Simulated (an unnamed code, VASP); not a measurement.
# TiTeS in two plane-wave programs, part 2 of 2

Aim: how closely do two programs agree when they are given the same cell, functional and k mesh? The cell is taken from a series of runs on this material, whose earlier steps may have relaxed, scaled, displaced or heated it; both programs get it as it stands.

VASP 6.6.1 and the unnamed code.

So far: The starting structure; VASP: zone-centre phonons, PBEsol, pair 1.

### Step 3. The unnamed code: zone-centre phonons, PBEsol, pair 1

Level of this step: the unnamed code beside VASP: Kohn-Sham DFT, plane waves, PBEsol (unnamed code).

The unnamed code runs on its PAW soft_1 files.

The same cell, functional, mesh and smearing now go to the unnamed code, which takes its cutoff from its data sets.

File input.yaml:

```yaml
crystal:
  lattice:
    - [3.5206158462, 0.0, 0.0]
    - [-1.7603079231, 3.0489427598, 0.0]
    - [0.0, 0.0, 30.0]
  atoms:
    - { symbol: Ti, position: [0.0, 0.0, 0.3395603608] }
    - { symbol: S, position: [0.3333333333, 0.6666666667, 0.3806069914] }
    - { symbol: Te, position: [0.6666666667, 0.3333333333, 0.2764993147] }
  periodic: [true, true, false]
kpoints:
  mp_grid: { grid: [15, 15, 1] }
hamiltonian:
  xc: pbesol
  pseudopotentials: { kind: paw, paw: { folder: soft_1 }, xc_functional: pbe }
scf:
  occupations: { method: methfessel_paxton, width: 0.2 }
output:
  eigenvalues: true
phonons:
  method: dfpt
```

Command:

```bash
dft run input.yaml --threads 4 --pin off --max-ram 16384MiB --backend cpu --events-out ev --progress --plain --runs-dir out
```

Numbers of over 12 decimals in the logs are rounded to 6 here.

What it wrote:

```text
Engine: dft, aarch64-unknown-linux-gnu
Pseudopotentials: kind: paw
Pseudopotential: Ti, paw, valence charge 12, recommended cutoff 420 eV (normal), soft_1/Ti.paw
Pseudopotential: S, paw, valence charge 6, recommended cutoff 420 eV (normal), soft_1/S.paw
Pseudopotential: Te, paw, valence charge 16, recommended cutoff 420 eV (normal), soft_1/Te.paw
Functional definition: PBEsol
  exchange = pbesol_x
  correlation = pbesol_c
Crystal: 3 atoms, lattice volume = 322.025 Å³
Basis set: ecut = 420 eV, 6239 PW (Γ), exchange–correlation on 48×48×432 points (8 copies of the dense FFT grid, shifted against one another)
Bands: 21, of which v1, the nominal top of the filled ones, is band 17 counted from 1 (16 counted from 0)
Symmetry: 6 space group operations
k-points: 64 of 225 (irreducible under 2 space group operations, time reversal used)
Non-local potential: Ti, projectors of the file, l = 0: 3, l = 1: 2, l = 2: 3, l = 3: 1
Non-local potential: S, projectors of the file, l = 0: 2, l = 1: 2, l = 2: 1
Non-local potential: Te, projectors of the file, l = 0: 2, l = 1: 2, l = 2: 2, l = 3: 1
PAW form: soft (Blöchl's): semilocal exchange-correlation on the pseudo side does not see the compensation charge
PAW frozen core: Ti, regenerated for the run's functional, and the local potential with it (the file was generated under x = pbe(κ = 0.804, μ = 0.219515), c = pbe(β = 0.066725))
PAW frozen core: S, regenerated for the run's functional, and the local potential with it (the file was generated under x = pbe(κ = 0.804, μ = 0.219515), c = pbe(β = 0.066725))
PAW frozen core: Te, regenerated for the run's functional, and the local potential with it (the file was generated under x = pbe(κ = 0.804, μ = 0.219515), c = pbe(β = 0.066725))
PAW one-centre angular grid: Ti, 590 points (default); XC on 64 Gauss nodes
PAW one-centre angular grid: S, 110 points (default); XC on 64 Gauss nodes
PAW one-centre angular grid: Te, 590 points (default); XC on 64 Gauss nodes
Initial density: superposition of atomic densities (neutral atoms: chi_scale 0, normalization atom)
Initial wavefunctions: pseudopotential atomic-orbital guess
Functional: x = pbesol(κ = 0.804, μ = 0.123457), c = pbesol(β = 0.046)
SCF iter   1: F=—  HF=-10264.170167 eV  |F-HF|=—  |Δ(HF+E_count)|=         —  Δρ=1.92e-2  dr2=3.24e0  ethr=3.10e-3  ⟨swp⟩=15.1  Hψ=11600  notcnv=0
preconditioner: auto → LDOS  [metal: Δε(μ)=0.056 eV  Ē_g=7.059 eV  σ=0.200 eV  W_gap=0.23  n_scr=16 (ndim 8)  ℏωp=8.3 eV  f_vac=0.754  D(μ)=1.40/eV (n_scr^D=8)  β→1.0]
SCF iter   2: F=—  HF=-10264.903328 eV  |F-HF|=—  |Δ(HF+E_count)|=   7.33e-1  S|Δr|=    0.00e0  Δρ=2.04e-2  dr2=1.17e1  ethr=3.10e-3  ⟨swp⟩=4.9  Hψ=4210  notcnv=0  recentre
SCF iter   3: F=—  HF=-10263.567768 eV  |F-HF|=—  |Δ(HF+E_count)|=    1.34e0  S|Δr|=    0.00e0  Δρ=5.94e-3  dr2=7.13e-1  ethr=3.10e-3  ⟨swp⟩=4.8  Hψ=4012  notcnv=0
SCF iter   4: F=—  HF=-10263.499141 eV  |F-HF|=—  |Δ(HF+E_count)|=   6.86e-2  S|Δr|=    0.00e0  Δρ=2.55e-3  dr2=2.81e-2  ethr=2.10e-3  ⟨swp⟩=1.9  Hψ=2174  notcnv=0
SCF iter   5: F=—  HF=-10263.497251 eV  |F-HF|=—  |Δ(HF+E_count)|=   1.89e-3  S|Δr|=    0.00e0  Δρ=7.04e-4  dr2=3.65e-3  ethr=8.27e-5  ⟨swp⟩=3.4  Hψ=2933  notcnv=0
SCF iter   6: F=—  HF=-10263.496530 eV  |F-HF|=—  |Δ(HF+E_count)|=   7.22e-4  S|Δr|=    0.00e0  Δρ=2.57e-4  dr2=2.05e-4  ethr=1.07e-5  ⟨swp⟩=3.1  Hψ=2748  notcnv=0
SCF iter   7: F=—  HF=-10263.496637 eV  |F-HF|=—  |Δ(HF+E_count)|=   1.07e-4  S|Δr|=    0.00e0  Δρ=1.27e-4  dr2=5.53e-5  ethr=6.04e-7  ⟨swp⟩=3.0  Hψ=2877  notcnv=0
SCF iter   8: F=—  HF=-10263.496626 eV  |F-HF|=—  |Δ(HF+E_count)|=   1.10e-5  S|Δr|=    0.00e0  Δρ=5.47e-5  dr2=1.07e-5  ethr=1.63e-7  ⟨swp⟩=3.1  Hψ=2942  notcnv=0
SCF iter   9: F=—  HF=-10263.496628 eV  |F-HF|=—  |Δ(HF+E_count)|=   2.43e-6  S|Δr|=    0.00e0  Δρ=9.86e-6  dr2=7.65e-7  ethr=3.15e-8  ⟨swp⟩=2.0  Hψ=2453  notcnv=0
SCF iter  10: F=—  HF=-10263.496690 eV  |F-HF|=—  |Δ(HF+E_count)|=   6.19e-5  S|Δr|=    0.00e0  Δρ=1.66e-6  dr2=4.11e-8  ethr=2.25e-9  ⟨swp⟩=3.7  Hψ=3047  notcnv=0
SCF iter  11: F=—  HF=-10263.496690 eV  |F-HF|=—  |Δ(HF+E_count)|=   1.64e-8  S|Δr|=    0.00e0  Δρ=3.34e-7  dr2=3.30e-10  ethr=1.21e-10  ⟨swp⟩=3.5  Hψ=2776  notcnv=0
SCF iter  12: F=—  HF=-10263.496690 eV  |F-HF|=—  |Δ(HF+E_count)|=   3.54e-9  S|Δr|=    0.00e0  Δρ=9.10e-8  dr2=3.25e-11  ethr=1.00e-12  ⟨swp⟩=3.6  Hψ=3200  notcnv=0
SCF iter  13: F=-10263.496690 eV  HF=-10263.496690 eV  |F-HF|=2.91e-11  |Δ(HF+E_count)|=  8.15e-10  S|Δr|=    0.00e0  Δρ=1.75e-8  dr2=2.77e-12  ethr=1.00e-12  ⟨swp⟩=14.7  Hψ=10658  notcnv=0
SCF 1 converged in 13 iterations: F = -10263.496690 eV  dr2 = 2.77e-12
  greatest PAW one-centre occupation: 0.998 electrons in one spin orbital (limit 2), on the Ti atom at site 0 (counted from 0), in its partial waves of l = 0
DFPT response loops at Γ: preconditioner auto → none (partly filled bands, converged f_vac=0.762); β = 0.50; Broyden in place of MSR1
SCF converged after 13 iterations
Stability not checked: this state was not tested for a lower state beside it, because cold or Methfessel-Paxton smearing, or corrected tetrahedra, fill the levels in a way that the test cannot read (fill_not_monotonic; see scf.lower_state_search)
Free energy (F): -10263.496690 eV
Harris-Foulkes:  -10263.496690 eV  (|F-HF|=2.91e-11)
Internal energy: -10263.498750 eV  (E = F + TS)
E sigma→0 (E₀):  -10263.497205 eV
Entropy (-TS):   0.002060 eV (0.687 meV/atom)
Fermi energy:    -4.875621 eV
--- Per-component energies (eV) ---
  E_band       = -934.172332
  E_kinetic    = 558.991489
  E_local      = -60846.920425  (includes V_loc(G=0)·N_el)
  E_nonlocal   = 164.787988
  E_hartree    = 30048.986324
  E_xc         = -325.321678
  E_vxc        = -330.129772  (∫ρ·V_xc dr)
  E_paw        = -6202.837942  (= ΣΔE_a)
  E_vpaw       = -578.874299  (= ΣTr[D̂ρ^β])
  E_aug_tail   = 0.000007  (compensation charges beyond the density's cutoff)
  E_ewald      = 26338.239342
  E_core_change = 0.576145  (= ΣΔE_core)
  E_smearing   = 0.002060  (= −TS)
  E_closure    = 0.000000  (closes the sum)
  Σ components = -10263.496690   (vs F -10263.496690, Δ=0.00e0)
--- Band table (eV; the first three rows and the last of 64) ---
  k-point 0: bands = [... 13 lower, -7.9545, -7.1194, -4.6356, -4.6356, -3.8520, -3.7928, -3.7928, -1.2593]
  k-point 1: bands = [... 13 lower, -7.9453, -6.9788, -4.8879, -4.7777, -4.1898, -3.6792, -3.5212, -1.5917]
  k-point 2: bands = [... 13 lower, -7.9234, -6.7625, -5.6634, -5.0484, -4.3759, -3.5048, -3.4282, -2.1053]
  k-point 63: bands = [... 13 lower, -8.3374, -8.1728, -7.1397, -6.8179, -4.4740, -3.7369, -3.5058, -2.4662]
--- Phonons (Γ-DFPT): 6 representative perturbations + reference, on 64 of 225 k-points (Σ response iterations 31) ---
  k mesh reduced under 2 symmetry operations, with k and −k counted as one. Each operation leaves every solved perturbation unchanged. A smaller set is not used because it would not reduce the number of displacements times k-points to solve
  ASR residual: 5.863e-5 → 0.000e0 eV/Å²; symmetrization residual: 2.982e-5 eV/Å²
  ASR residual per site (eV/Å²): 5.25e-5 2.76e-5 5.86e-5
  Γ frequencies (cm⁻¹): 0.00 0.00 0.00 120.36 120.36 205.01 265.04 265.04 367.94
  non-analytic LO–TO correction: not included (Born effective charges unavailable; polar crystals: no LO–TO splitting at Γ)
```

It took 1.8 min on 4 threads of Arm Neoverse V1, shared host; peak memory 1.8 GiB.

The column dr2 measures how far the density is from self-consistency, as an energy; F and HF (Harris–Foulkes) agree once it is small.

### Step 4. Differences

Known differences besides the potentials themselves: the unnamed code cuts the interaction across the vacuum, VASP repeats the sheet without a dipole correction; the data sets hold 34 valence electrons in the unnamed code (on its PAW soft_1 files) and 24 in VASP; the cutoff is 420 eV in the unnamed code and 500 eV in VASP; the unnamed code makes its cores anew for this functional, VASP keeps those of its PBE data sets. Total energies have different zeros and are not compared.

Both answers:

| quantity | unnamed code | VASP | difference |
| --- | --- | --- | --- |
| optical mode 1 to 2 (cm⁻¹) | 120.4 | 120.8 | -0.35 % |
| optical mode 3 (cm⁻¹) | 205.0 | 205.1 | -0.07 % |
| optical mode 4 to 5 (cm⁻¹) | 265.0 | 266.1 | -0.40 % |
| optical mode 6 (cm⁻¹) | 367.9 | 368.4 | -0.13 % |

Modes are paired by rising frequency, not by their patterns, so a pair may set unlike modes beside each other; they are those without the splitting of longitudinal modes. Where the cell holds vacuum, a pressure given here is an average over it and none of the material.

### Step 5. VASP: zone-centre phonons, PBEsol, pair 2

Second derivatives magnify differences that forces hide, and they need a tight electronic threshold.

File INCAR:

```
SYSTEM = TiTeS
PREC = Accurate
ENCUT = 500
EDIFF = 1E-08
NELM = 120
ISMEAR = 1
SIGMA = 0.2
LREAL = .FALSE.
ALGO = Normal
GGA = PS
NBANDS = 18
LASPH = .TRUE.
LORBIT = 11
LWAVE = .FALSE.
LCHARG = .FALSE.
ISIF = 2
IBRION = 8
GGA_COMPAT = .FALSE.
NELMDL = -8
KPAR = 2
```

File POSCAR:

```
TiTeS
1.0
    3.5558220046      0.0000000000      0.0000000000
   -1.7779110023      3.0489427598      0.0000000000
    0.0000000000      0.0000000000     30.0000000000
Ti S Te
1 1 1
Direct
    0.9996882705      0.9993765409      0.3396195494
    0.3343430027      0.6686860054      0.3802768022
    0.6659687269      0.3319374537      0.2767703153
```

File KPOINTS:

```
Automatic mesh
0
Gamma
15 15 1
0 0 0
```

The projector-augmented-wave data sets are Ti_sv, S and Te (PBE family, release 64).

Command:

```bash
mpirun -np 2 vasp_std
```

What it wrote:

```text
[banner, memory and clock lines left out]
running    2 mpi-ranks, on    1 nodes
[...]
[... a notice as in an earlier step ...]

 LDA part: xc-table for (Slater+PW92), standard interpolation
 POSCAR, INCAR and KPOINTS ok, starting setup
[...]
entering main loop
       N       E                     dE             d eps       ncg     rms          rms(c)
DAV:   1     0.161680664875E+03    0.16168E+03   -0.10151E+04  2824   0.954E+02
DAV:   2     0.151415578638E+01   -0.16017E+03   -0.15696E+03  3030   0.234E+02
DAV:   3    -0.209232560179E+02   -0.22437E+02   -0.22326E+02  4082   0.805E+01
DAV:   4    -0.220109276308E+02   -0.10877E+01   -0.10838E+01  3126   0.176E+01
[...]
DAV:  32    -0.193261386283E+02   -0.44920E-07    0.36984E-11  1842   0.113E-04    0.311E-05
DAV:  33    -0.193261386573E+02   -0.29032E-07    0.12371E-10  1692   0.618E-05    0.249E-05
DAV:  34    -0.193261386625E+02   -0.51168E-08    0.27630E-10  1432   0.323E-05
   1 F= -.19326139E+02 E0= -.19326962E+02  d E =0.246983E-02
[...]
RMM:  13    -0.380234049860E-01   -0.23105E-07   -0.24494E-08  6188   0.126E-04    0.753E-06
RMM:  14    -0.380234096836E-01   -0.46976E-08    0.23953E-07  6181   0.694E-05    0.270E-06
RMM:  15    -0.380234090138E-01    0.66978E-09   -0.15287E-08  6156   0.389E-05    0.258E-06
 first order change of Fermi-energy   0.88678E-02
 force on displaced ion       3 direction 2 :   0.000  -2.605  -0.054
 Linear response progress:
  Degree of freedom:   9/  9
       N       E                     dE             d eps       ncg     rms          rms(c)
RMM:   1    -0.883227847501E-01   -0.88323E-01    0.20683E-02  5433   0.119E+00
RMM:   2    -0.858979557011E-01    0.24248E-02   -0.48594E-03  4773   0.344E-01    0.114E-01
RMM:   3    -0.860254296271E-01   -0.12747E-03   -0.96394E-04  4686   0.183E-01    0.941E-02
RMM:   4    -0.860278779909E-01   -0.24484E-05   -0.33995E-04  4825   0.130E-01    0.635E-02
[...]
RMM:  18    -0.860915518166E-01   -0.18620E-07   -0.23791E-07  5476   0.102E-04    0.206E-05
RMM:  19    -0.860915586851E-01   -0.68685E-08   -0.15586E-07  5349   0.717E-05    0.220E-05
RMM:  20    -0.860915541744E-01    0.45107E-08   -0.32677E-08  5584   0.443E-05    0.516E-06
 first order change of Fermi-energy  -0.76865E+00
 force on displaced ion       3 direction 3 :   0.000  -0.068  -8.705
 Linear response finished
```

Parts of OUTCAR (step 5):

```text
  Total       -0.3640561     -0.0863948      0.0481384      0.0000000      0.0001199      0.0000000
  in kB       -1.7933637     -0.4255865      0.2371329      0.0000000      0.0005904      0.0000000
  external PRESSURE =      -0.6606058 kB  Pullay stress =       0.0000000 kB

 POSITION                                       TOTAL-FORCE (eV/Angst)
 -----------------------------------------------------------------------------------
      1.77791      3.04704     10.18859         0.000000     -0.000086      0.003076
      0.00000      2.03879     11.40830        -0.000000      0.000161      0.019871
      1.77791      1.01206      8.30311        -0.000000     -0.000075     -0.022947
 -----------------------------------------------------------------------------------
    total drift:                               -0.000000     -0.000096     -0.000029

[... 2 further parts left out ...]
```

### Step 6. The unnamed code: zone-centre phonons, PBEsol, pair 2

The same cell, functional, mesh and smearing now go to the unnamed code, which takes its cutoff from its data sets.

The cell is taken from a series of runs on this material, whose earlier steps may have relaxed, scaled, displaced or heated it; both programs get it as it stands.

input.yaml, the sections that differ from step 3:

```yaml
crystal:
  lattice:
    - [3.5558220046, 0.0, 0.0]
    - [-1.7779110023, 3.0489427598, 0.0]
    - [0.0, 0.0, 30.0]
  atoms:
    - { symbol: Ti, position: [-0.0003117295, -0.0006234591, 0.3396195494] }
    - { symbol: S, position: [0.3343430027, 0.6686860054, 0.3802768022] }
    - { symbol: Te, position: [0.6659687269, 0.3319374537, 0.2767703153] }
  periodic: [true, true, false]
# kpoints, hamiltonian, scf, output, phonons: as in step 3
```

Command:

```bash
dft run input.yaml --threads 4 --pin off --max-ram 16384MiB --backend cpu --events-out ev --progress --plain --runs-dir out
```

What it wrote:

```text
zone centre: on kpoints.mp_grid the ground state, and the responses unless they are solved on pairs of k-points, stand on 64 of the mesh's 225 k-points, reduced under 2 symmetry operations, with k and −k counted as one. Each operation leaves every solved displacement unchanged or reverses it
[...]
Crystal: 3 atoms, lattice volume = 325.245 Å³
[...]
k-point 2: bands = [... 13 lower, -8.0074, -6.7244, -5.6542, -5.1206, -4.3813, -3.5862, -3.4369, -2.1200]
  k-point 63: bands = [... 13 lower, -8.3488, -8.1748, -7.1337, -6.8045, -4.4848, -3.7419, -3.5985, -2.4849]
[...]
ASR residual: 6.543e-5 → 0.000e0 eV/Å²; symmetrization residual: 1.949e-5 eV/Å²
  ASR residual per site (eV/Å²): 6.54e-5 4.06e-5 1.86e-5
  Γ frequencies (cm⁻¹): 0.00 0.00 0.00 119.26 119.45 204.38 261.05 262.53 363.43
[...]
[key lines of the parts left out:]
SCF converged after 13 iterations
Free energy (F): -10263.494786 eV
Fermi energy:    -4.880224 eV
```

The job ended after 2.3 min (4 threads of Arm Neoverse V1, shared host; peak memory 1.8 GiB).

### Step 7. Differences

What differs besides the data sets and the points named for the pairs above, as far as they apply: the data sets hold 34 valence electrons in the unnamed code (on its PAW soft_1 files) and 24 in VASP. Total energies have different zeros and are not compared.

Compared:

| quantity | unnamed code | VASP | difference |
| --- | --- | --- | --- |
| optical mode 1 (cm⁻¹) | 119.3 | 119.6 | -0.32 % |
| optical mode 2 (cm⁻¹) | 119.5 | 119.8 | -0.29 % |
| optical mode 3 (cm⁻¹) | 204.4 | 204.5 | -0.06 % |
| optical mode 4 (cm⁻¹) | 261.1 | 261.8 | -0.30 % |
| optical mode 5 (cm⁻¹) | 262.5 | 263.9 | -0.54 % |
| optical mode 6 (cm⁻¹) | 363.4 | 363.8 | -0.11 % |

Modes are paired by rising frequency, not by their patterns, so a pair may set unlike modes beside each other; they are those without the splitting of longitudinal modes. Where the cell holds vacuum, a pressure given here is an average over it and none of the material.

### Step 8. Summary of results

```yaml
r_m_s_difference_of_the_optical_zone_centre_modes_each_program_s_sorted_by_frequency_zone_centre_phonons_pbesol_pair_1: 0.69 cm⁻¹
r_m_s_difference_of_the_optical_zone_centre_modes_each_program_s_sorted_by_frequency_zone_centre_phonons_pbesol_pair_2: 0.72 cm⁻¹
difference_in_optical_mode_5_zone_centre_phonons_pbesol_pair_2: -0.5 %
```

In words: The r.m.s. difference of the optical zone-centre modes, each program's sorted by frequency is 0.69 cm⁻¹ (zone-centre phonons, PBEsol, pair 1). The data sets hold unlike numbers of valence electrons (34 in the unnamed code and 24 in VASP), so part of the differences may come from the potentials. Among the rows given in per cent, the largest difference of the zone-centre phonons, PBEsol, pair 2 pair is in optical mode 5, -0.5 %. Such differences can come from data sets, numerical settings and the points named under the comparisons, not from the functional's error against experiment.

[Lines on the potential files, build, host, timing and source positions are cut from VASP's logs without a mark.]

[Logs are printed without paths, hosts, clocks, repeated set-up lines and the standing remarks that a program may print on its own settings, such as how far it seeks lower states.]

[Hosts, paths, dates, database ids (printed as entryN), source tags and the programs' standing remarks are cut or masked in the printed files.]

[VASP runs that did not converge can be left out without a line of their own.]
